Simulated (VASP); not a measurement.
# PdW3N (Pm-3m) in VASP: further runs

PdW3N is run at these levels: PBEsol; tasks: single point, relaxation of cell and atoms.

Program: VASP 6.6.1. These are calculated values, not measurements. Logs are shortened: lines on timing, memory, paths and dates and some standing lists are left out, and cuts for length are marked.

**1. The cell of the first run**

It takes space group Pm-3m (No. 221, cubic). The conventional cell has a = 4.071 Å, b = 4.071 Å, c = 4.071 Å, α = 90.00°, β = 90.00°, γ = 90.00°. Pd (site symmetry m-3m) has 12 W at 2.88 Å and 8 N at 3.53 Å within 3.8 Å. N (site symmetry m-3m) has 6 W at 2.04 Å within 2.7 Å. W (site symmetry 4/mmm) has 2 N at 2.04 Å within 2.7 Å.

**2. Single point, PBEsol**

Input file INCAR:

```
PREC     = Accurate       # precision mode
ENCUT    = 520            # plane-wave cutoff, eV
EDIFF    = 1E-6           # SCF threshold, eV
ISMEAR   = 0              # smearing method
SIGMA    = 0.05           # smearing width, eV
LREAL    = F              # projectors in reciprocal space
LASPH    = T              # aspherical terms in the spheres
NELM     = 100            # most SCF steps
ALGO     = Normal         # electronic algorithm
ISIF     = 2              # what is computed and relaxed
LWAVE    = F              # write WAVECAR
LCHARG   = F              # write CHGCAR
GGA      = PS             # functional
NBANDS   = 36             # bands
```

Input file KPOINTS:

```
Automatic mesh
0
Gamma
  6 6 6
```

Input file POSCAR:

```
PdW3N
1.0
    4.0710475775      0.0000000000      0.0000000000
    0.0000000000      4.0710475775      0.0000000000
    0.0000000000      0.0000000000      4.0710475775
Pd N W
1 1 3
Direct
    0.0000000000      0.0000000000      0.0000000000
    0.5000000000      0.5000000000      0.5000000000
    0.5000000000      0.5000000000      0.0000000000
    0.0000000000      0.5000000000      0.5000000000
    0.5000000000      0.0000000000      0.5000000000
```

Potentials or basis: VASP PAW PBE potentials, release 64 (Pd, N, W_sv).

Run with:

```sh
$ cat potpaw_PBE.64/Pd/POTCAR potpaw_PBE.64/N/POTCAR potpaw_PBE.64/W_sv/POTCAR > POTCAR
$ mpirun -np 1 vasp_std > vasp.out
```

OUTCAR:

```text
PREC = Accurate
   ENCUT = 520
   EDIFF = 1E-6
   ISMEAR = 0
   LREAL = F
   LASPH = T
   NELM = 100
   ISIF = 2
   GGA = PS

 ion  position               nearest neighbor table
   1  0.000  0.000  0.000-   3 2.88   4 2.88   5 2.88   4 2.88   5 2.88   3 2.88   4 2.88   4 2.88
                             3 2.88   5 2.88   5 2.88   3 2.88
   2  0.500  0.500  0.500-   3 2.04   4 2.04   5 2.04   3 2.04   5 2.04   4 2.04
   3  0.500  0.500  0.000-   2 2.04   2 2.04   4 2.88   5 2.88   1 2.88   4 2.88   5 2.88   1 2.88
                             5 2.88   5 2.88   1 2.88   4 2.88   4 2.88   1 2.88
   4  0.000  0.500  0.500-   2 2.04   2 2.04   3 2.88   5 2.88   1 2.88   3 2.88   1 2.88   5 2.88
                             1 2.88   1 2.88   3 2.88   5 2.88   3 2.88   5 2.88
   5  0.500  0.000  0.500-   2 2.04   2 2.04   3 2.88   4 2.88   1 2.88   3 2.88   1 2.88   3 2.88
                             4 2.88   3 2.88   1 2.88   4 2.88   1 2.88   4 2.88

  LATTYP: Found a simple cubic cell.
 ALAT       =     4.0710475775

  Lattice vectors:

 A1 = (   4.0710475775,   0.0000000000,   0.0000000000)
 A2 = (   0.0000000000,   4.0710475775,   0.0000000000)
 A3 = (   0.0000000000,   0.0000000000,   4.0710475775)

Analysis of symmetry for initial positions (statically):
=====================================================================
 Subroutine PRICEL returns:
 Original cell was already a primitive cell.

 Routine SETGRP: Setting up the symmetry group for a
 simple cubic supercell.

 Subroutine GETGRP returns: Found 48 space group operations
 (whereof 48 operations were pure point group operations)
 out of a pool of 48 trial point group operations.

The static configuration has the point symmetry O_h .

Analysis of symmetry for dynamics (positions and initial velocities):
=====================================================================
 Subroutine PRICEL returns:
 Original cell was already a primitive cell.

 Routine SETGRP: Setting up the symmetry group for a
 simple cubic supercell.

 Subroutine GETGRP returns: Found 48 space group operations
 (whereof 48 operations were pure point group operations)
 out of a pool of 48 trial point group operations.

The dynamic configuration has the point symmetry O_h .

 Subroutine INISYM returns: Found 48 space group operations
 (whereof 48 operations are pure point group operations),
 and found     1 'primitive' translations

----------------------------------------------------------------------------------------

                                     Primitive cell

  volume of cell :      67.4712

  direct lattice vectors                    reciprocal lattice vectors
     4.071047577  0.000000000  0.000000000     0.245637021  0.000000000  0.000000000
     0.000000000  4.071047577  0.000000000     0.000000000  0.245637021  0.000000000
     0.000000000  0.000000000  4.071047577     0.000000000  0.000000000  0.245637021

  length of vectors
     4.071047577  4.071047577  4.071047577     0.245637021  0.245637021  0.245637021

  position of ions in fractional coordinates (direct lattice)
     0.000000000  0.000000000  0.000000000
     0.500000000  0.500000000  0.500000000
     0.500000000  0.500000000  0.000000000
     0.000000000  0.500000000  0.500000000
     0.500000000  0.000000000  0.500000000

  ion indices of the primitive-cell ions
   primitive index   ion index
                 1           1
                 2           2
                 3           3
                 4           4
                 5           5

----------------------------------------------------------------------------------------

 KPOINTS: Automatic mesh

Automatic generation of k-mesh.
 Grid dimensions read from file:
 generate k-points for:    6    6    6

 Generating k-lattice:

  Cartesian coordinates                     Fractional coordinates (reciprocal lattice)
     0.040939504  0.000000000  0.000000000     0.166666667  0.000000000  0.000000000
     0.000000000  0.040939504  0.000000000     0.000000000  0.166666667  0.000000000
     0.000000000  0.000000000  0.040939504     0.000000000  0.000000000  0.166666667

  Length of vectors
     0.040939504  0.040939504  0.040939504

  Shift w.r.t. Gamma in fractional coordinates (k-lattice)
     0.000000000  0.000000000  0.000000000

 Subroutine IBZKPT returns following result:
 ===========================================

 Found     20 irreducible k-points:

 Following reciprocal coordinates:
            Coordinates               Weight
  0.000000  0.000000  0.000000      1.000000
  0.166667  0.000000  0.000000      6.000000
  0.333333  0.000000  0.000000      6.000000
  0.500000  0.000000  0.000000      3.000000
  0.166667  0.166667  0.000000     12.000000
  0.333333  0.166667  0.000000     24.000000
[... 12 lines left out ...]
  0.500000  0.500000  0.333333      6.000000
  0.500000  0.500000  0.500000      1.000000
   k-points           NKPTS =     20   k-points in BZ     NKDIM =     20   number of bands    NBANDS=     36
   number of dos      NEDOS =    301   number of ions     NIONS =      5
   total plane-waves  NPLWV =  27000
   dimension x,y,z NGX =    30 NGY =   30 NGZ =   30
   dimension x,y,z NGXF=    60 NGYF=   60 NGZF=   60
   ions per type =               1   1   3
   NGX,Y,Z   is equivalent  to a cutoff of  12.25, 12.25, 12.25 a.u.
   NGXF,Y,Z  is equivalent  to a cutoff of  24.50, 24.50, 24.50 a.u.
 SYSTEM =  unknown system
   PREC   = accura    normal or accurate (medium, high low for compatibility)
   ISTART =      0    job   : 0-new  1-cont  2-samecut
   ICHARG =      2    charge: 1-file 2-atom 10-const
   ISPIN  =      1    spin polarized calculation?
   LNONCOLLINEAR =      F non collinear calculations
   LSORBIT =      F    spin-orbit coupling
   LASPH  =      T    aspherical Exc in radial PAW
   ENCUT  =  520.0 eV  38.22 Ry    6.18 a.u.   7.57  7.57  7.57*2*pi/ulx,y,z
   NELM   =    100;   NELMIN=  2; NELMDL= -5     # of ELM steps
   EDIFF  = 0.1E-05   stopping-criterion for ELM
   LREAL  =      F    real-space projection
   EDIFFG = 0.1E-04   stopping-criterion for IOM
   NSW    =      0    number of steps for IOM
   IBRION =     -1    ionic relax: 0-MD 1-quasi-New 2-CG
   NFREE  =      0    steps in history (QN), initial steepest desc. (CG)
   ISIF   =      2    stress and relaxation
   ISYM   =      2    0-nonsym 1-usesym 2-fastsym
   POTIM  = 0.5000    time-step for ionic-motion
   TEBEG  =    0.0;   TEEND  =   0.0 temperature during run
   PSTRESS=    0.0 pullay stress
   NELECT =      57.0000    total number of electrons
   NUPDOWN=      -1.0000    fix difference up-down
   EMIN   =  10.00;   EMAX   =-10.00  energy-range for DOS
   EFERMI =   0.00;   METHOD = LEGACY
   ISMEAR =     0;   SIGMA  =   0.05  broadening in eV -4-tet -1-fermi 0-gaus
   EFERMI_NEDOS =   21; number of points for ismear=-14 and -15
   IALGO  =     38    algorithm
   IMIX   =      4    mixing-type and parameters
     AMIX     =   0.40;   BMIX     =  1.00
     AMIX_MAG =   1.60;   BMIX_MAG =  1.00
  volume/ion in A,a.u.               =      13.49        91.06
  Fermi-wavevector in a.u.,A,eV,Ry     =   1.547606  2.924550 32.587081  2.395083
  Thomas-Fermi vector in A             =   2.652675
   LORBIT       =      0    0 simple, 1 ext, 2 COOP (PROOUT), +10 PAW based schemes
   GGA     = PS    functional components
   LHFCALC =     F    Hartree Fock is set to
   AEXX    =    0.0000 exact exchange contribution
   IVDW    =     0    specifies the selected vdW correction
   LEPSILON=     F    determine dielectric tensor
   LRPA    =     F    only Hartree local field effects (RPA)
 non-spin polarized calculation
 Gauss-broadening in eV      SIGMA  =   0.05
  energy-cutoff  :      520.00
  volume of cell :       67.47
 maximum number of plane-waves:      1856
   NGX = 15   NGY = 15   NGZ = 15

 number of electron      57.0000006 magnetization

 Free energy of the ion-electron system (eV)
  ---------------------------------------------------
  ext. energy  EPLUGINS =         0.00000000
  ---------------------------------------------------
  free energy    TOTEN  =       -56.21579255 eV

  energy without entropy =      -56.21159579  energy(sigma->0) =      -56.21369417

 E-fermi :  11.1371     XC(G=0): -13.6948

 val. band max:       11.1168415700   @ k =   0.5000   0.3333   0.3333
 cond. band min:      11.1760601042   @ k =   0.3333   0.1667   0.0000
 fundamental gap:      0.0592185342
 Fermi energy:        11.1371298947

 k-point     1 :       0.0000    0.0000    0.0000
  band No.  band energies     occupation
      1     -63.1831      2.00000
      2     -63.0819      2.00000
      3     -63.0819      2.00000
      4     -27.9327      2.00000
      5     -27.9327      2.00000
      6     -27.9327      2.00000
[... 28 lines left out ...]
     35      14.7566      0.00000
     36      15.4812      0.00000

 k-point     2 :       0.1667    0.0000    0.0000
  band No.  band energies     occupation
      1     -63.1771      2.00000
      2     -63.0878      2.00000
      3     -63.0819      2.00000
      4     -27.9108      2.00000
      5     -27.9108      2.00000
      6     -27.8998      2.00000
[... 28 lines left out ...]
     35      14.8664      0.00000
     36      15.2414      0.00000

 k-point     3 :       0.3333    0.0000    0.0000
  band No.  band energies     occupation
      1     -63.1617      2.00000
      2     -63.1031      2.00000
      3     -63.0817      2.00000
      4     -27.8623      2.00000
      5     -27.8623      2.00000
      6     -27.8170      2.00000
[... 28 lines left out ...]
     35      13.7023      0.00000
     36      16.1122      0.00000
[... 586 lines left out ...]
 k-point    19 :       0.5000    0.5000    0.3333
  band No.  band energies     occupation
      1     -63.1152      2.00000
      2     -63.1151      2.00000
      3     -63.1151      2.00000
      4     -28.4785      2.00000
      5     -27.5488      2.00000
      6     -27.5070      2.00000
[... 28 lines left out ...]
     35      15.5395      0.00000
     36      15.5497      0.00000

 k-point    20 :       0.5000    0.5000    0.5000
  band No.  band energies     occupation
      1     -63.1151      2.00000
      2     -63.1151      2.00000
      3     -63.1151      2.00000
      4     -28.5471      2.00000
      5     -27.5475      2.00000
      6     -27.5475      2.00000
[... 28 lines left out ...]
     35      15.2575      0.00000
     36      15.2575      0.00000

------------------------ aborting loop because EDIFF is reached ----------------------------------------

  FORCE on cell =-STRESS in cart. coord.  units (eV):
  Direction    XX          YY          ZZ          XY          YZ          ZX
  --------------------------------------------------------------------------------------
  -------------------------------------------------------------------------------------
  Total        0.4120230      0.4120230      0.4120230     -0.0000000     -0.0000000     -0.0000000
  in kB        9.7839350      9.7839350      9.7839350     -0.0000000     -0.0000000     -0.0000000
  external PRESSURE =       9.7839350 kB  Pullay stress =       0.0000000 kB

 VOLUME and BASIS-vectors are now :
 -----------------------------------------------------------------------------
  energy-cutoff  :      520.00
  volume of cell :       67.47
      direct lattice vectors                 reciprocal lattice vectors
     4.071047577  0.000000000  0.000000000     0.245637021  0.000000000  0.000000000
     0.000000000  4.071047577  0.000000000     0.000000000  0.245637021  0.000000000
     0.000000000  0.000000000  4.071047577     0.000000000  0.000000000  0.245637021

 POSITION                                       TOTAL-FORCE (eV/Angst)
 -----------------------------------------------------------------------------------
      0.00000      0.00000      0.00000         0.000000      0.000000      0.000000
      2.03552      2.03552      2.03552         0.000000      0.000000      0.000000
      2.03552      2.03552      0.00000         0.000000      0.000000      0.000000
      0.00000      2.03552      2.03552         0.000000      0.000000      0.000000
      2.03552      0.00000      2.03552         0.000000      0.000000      0.000000
 -----------------------------------------------------------------------------------
    total drift:                                0.000000      0.000000     -0.000000

  FREE ENERGIE OF THE ION-ELECTRON SYSTEM (eV)
  ---------------------------------------------------
  free  energy   TOTEN  =       -56.2157925489 eV

  energy  without entropy=      -56.2115957908  energy(sigma->0) =      -56.21369417
```

Run time: 20 s. Hardware: 1 thread of Intel Xeon 6975P-C (Granite Rapids), shared host; peak memory 0.19 GiB.

What came out:

| Item | Value |
| --- | --- |
| Free energy | -56.2158 eV |
| Pressure | 1.0 GPa |
| Band gap on the k mesh | zero (an odd number of electrons rules out a gap without spin polarisation) |

Levels at points of the mesh, in eV from the Fermi level:
| k point | band 26 | band 27 | band 28 | band 29 | band 30 | band 31 |
| --- | --- | --- | --- | --- | --- | --- |
| (0.00, 0.00, 0.00) | -0.57 | -0.57 | 1.88 | 1.88 | 2.23 | 2.23 |
| (0.50, 0.00, 0.00) | -2.67 | -0.65 | 0.31 | 0.77 | 0.77 | 0.89 |
| (0.50, 0.50, 0.00) | -1.43 | -1.43 | -0.72 | -0.72 | 0.42 | 1.22 |
| (0.50, 0.50, 0.50) | -0.14 | -0.14 | -0.14 | 0.33 | 0.33 | 0.33 |

Caveat: the PAW data sets were made with another functional, which shifts forces and pressure a little; spin-orbit coupling is left out, which moves the levels of the heavy elements.

**3. Relaxation of cell and atoms, PBEsol**

This run uses another cell than the first one, of 13.19 Å³/atom.

Input file INCAR:

```
PREC = Accurate ; ENCUT = 600
EDIFF = 1E-6 ; ISMEAR = 0
SIGMA = 0.05 ; LREAL = False
LASPH = True ; NELM = 100
ALGO = Normal ; ISIF = 3
LWAVE = False ; LCHARG = False
GGA = PS ; IBRION = 2
NSW = 50 ; EDIFFG = -0.01
```

Input file KPOINTS:

```
regular mesh
0
Gamma
  6 6 6
```

Edit POSCAR of step 2 so:

```diff
@@ -2,5 +2,5 @@
 1.0
-    4.0710475775      0.0000000000      0.0000000000
-    0.0000000000      4.0710475775      0.0000000000
-    0.0000000000      0.0000000000      4.0710475775
+    4.0400000000      0.0000000000      0.0000000000
+    0.0000000000      4.0400000000      0.0000000000
+    0.0000000000      0.0000000000      4.0400000000
 Pd N W
```

Potentials or basis: VASP PAW PBE potentials, release 64 (Pd, N, W_sv).

Run with:

```sh
$ cat potpaw_PBE.64/Pd/POTCAR potpaw_PBE.64/N/POTCAR potpaw_PBE.64/W_sv/POTCAR > POTCAR
$ mpirun -np 1 vasp_std > vasp.out
```

OUTCAR:

```text
PREC = Accurate
   ENCUT = 600
   EDIFF = 1E-6
   ISMEAR = 0
   LREAL = False
   LASPH = True
   NELM = 100
   ISIF = 3
   GGA = PS
   IBRION = 2
   NSW = 50
   EDIFFG = -0.01

 ion  position               nearest neighbor table
   1  0.000  0.000  0.000-   3 2.86   4 2.86   5 2.86   4 2.86   5 2.86   3 2.86   4 2.86   4 2.86
                             3 2.86   5 2.86   5 2.86   3 2.86
   2  0.500  0.500  0.500-   3 2.02   4 2.02   5 2.02   3 2.02   5 2.02   4 2.02
   3  0.500  0.500  0.000-   2 2.02   2 2.02   4 2.86   5 2.86   1 2.86   4 2.86   5 2.86   1 2.86
                             5 2.86   5 2.86   1 2.86   4 2.86   4 2.86   1 2.86
   4  0.000  0.500  0.500-   2 2.02   2 2.02   3 2.86   5 2.86   1 2.86   3 2.86   1 2.86   5 2.86
                             1 2.86   1 2.86   3 2.86   5 2.86   3 2.86   5 2.86
   5  0.500  0.000  0.500-   2 2.02   2 2.02   3 2.86   4 2.86   1 2.86   3 2.86   1 2.86   3 2.86
                             4 2.86   3 2.86   1 2.86   4 2.86   1 2.86   4 2.86

  LATTYP: Found a simple cubic cell.
[... 230 lines left out ...]
 Fermi energy:         9.9662749573

 k-point     1 :       0.0000    0.0000    0.0000
  band No.  band energies     occupation
      1     -64.4767      2.00000
      2     -64.4076      2.00000
      3     -64.4076      2.00000
      4     -29.0563      2.00000
      5     -29.0563      2.00000
      6     -29.0563      2.00000
[... 806 lines left out ...]
--------------------------------------- Ionic step        4  -------------------------------------------

 number of electron      56.9999998 magnetization

 Free energy of the ion-electron system (eV)
  ---------------------------------------------------
  ext. energy  EPLUGINS =         0.00000000
  ---------------------------------------------------
  free energy    TOTEN  =       -56.21740381 eV

  energy without entropy =      -56.21323237  energy(sigma->0) =      -56.21531809

 E-fermi :  11.0915     XC(G=0): -13.6771

 val. band max:       11.0702740853   @ k =   0.5000   0.3333   0.3333
 cond. band min:      11.1311729513   @ k =   0.3333   0.1667   0.0000
 fundamental gap:      0.0608988661
 Fermi energy:        11.0914687993

 k-point     1 :       0.0000    0.0000    0.0000
  band No.  band energies     occupation
      1     -63.2334      2.00000
      2     -63.1336      2.00000
      3     -63.1336      2.00000
      4     -27.9759      2.00000
      5     -27.9759      2.00000
      6     -27.9759      2.00000
[... 761 lines left out ...]
  FREE ENERGIE OF THE ION-ELECTRON SYSTEM (eV)
  ---------------------------------------------------
  free  energy   TOTEN  =       -56.2174038103 eV

  energy  without entropy=      -56.2132323680  energy(sigma->0) =      -56.21531809

 reached required accuracy - stopping structural energy minimisation
```

CONTCAR:

```text
PdW3N
   1.00000000000000
     4.0751924693205410   -0.0000000000000000   -0.0000000000000000
    -0.0000000000000000    4.0751924693205410    0.0000000000000000
     0.0000000000000000    0.0000000000000000    4.0751924693205410
  Pd              N               W
     1     1     3
Direct
     0.0000000000000000    0.0000000000000000    0.0000000000000000
     0.5000000000000000    0.5000000000000000    0.5000000000000000
     0.5000000000000000    0.5000000000000000    0.0000000000000000
     0.0000000000000000    0.5000000000000000    0.5000000000000000
     0.5000000000000000    0.0000000000000000    0.5000000000000000

  0.00000000E+00  0.00000000E+00  0.00000000E+00
  0.00000000E+00  0.00000000E+00  0.00000000E+00
  0.00000000E+00  0.00000000E+00  0.00000000E+00
  0.00000000E+00  0.00000000E+00  0.00000000E+00
  0.00000000E+00  0.00000000E+00  0.00000000E+00
```

It took 62 s on 1 thread of Intel Xeon 6975P-C (Granite Rapids), shared host; peak memory 0.22 GiB.

Results:

| Property | Result |
| --- | --- |
| Free energy | -56.2174 eV |
| Relaxed volume | 13.54 Å³/atom |
| Relaxed cell | a = 4.075 Å, b = 4.075 Å, c = 4.075 Å, α = 90.00°, β = 90.00°, γ = 90.00° |
| Space group after relaxing (to 0.1 Å) | Pm-3m (No. 221) |
| Energy gained by relaxing | 9.4 meV/atom |
| Ionic steps | 4 |
| Pressure after relaxing | 0.0 GPa |
| Band gap on the k mesh | zero (an odd number of electrons rules out a gap without spin polarisation) |

The path:
| step | energy change (eV) | largest force (eV/Å) | pressure (GPa) | volume (Å³) |
| --- | --- | --- | --- | --- |
| 1 | 0.0000 | 0.0000 | 8.85 | 65.94 |
| 2 | 0.3353 | 0.0000 | -20.85 | 73.14 |
| 3 | -0.0468 | 0.0000 | -0.27 | 67.73 |
| 4 | -0.0468 | 0.0000 | -0.02 | 67.68 |

Final structure:
```
CELL_PARAMETERS angstrom
4.07519 0.00000 0.00000
0.00000 4.07519 0.00000
0.00000 0.00000 4.07519
ATOMIC_POSITIONS crystal
Pd 0.00000 0.00000 0.00000
N 0.50000 0.50000 0.50000
W 0.50000 0.50000 0.00000
W 0.00000 0.50000 0.50000
W 0.50000 0.00000 0.50000
```

Caveat: the PAW data sets were made with another functional, which shifts forces and pressure a little; spin-orbit coupling is left out, which moves the levels of the heavy elements.

The gap in the log of VASP goes by the Fermi energy; the results here count the filled bands.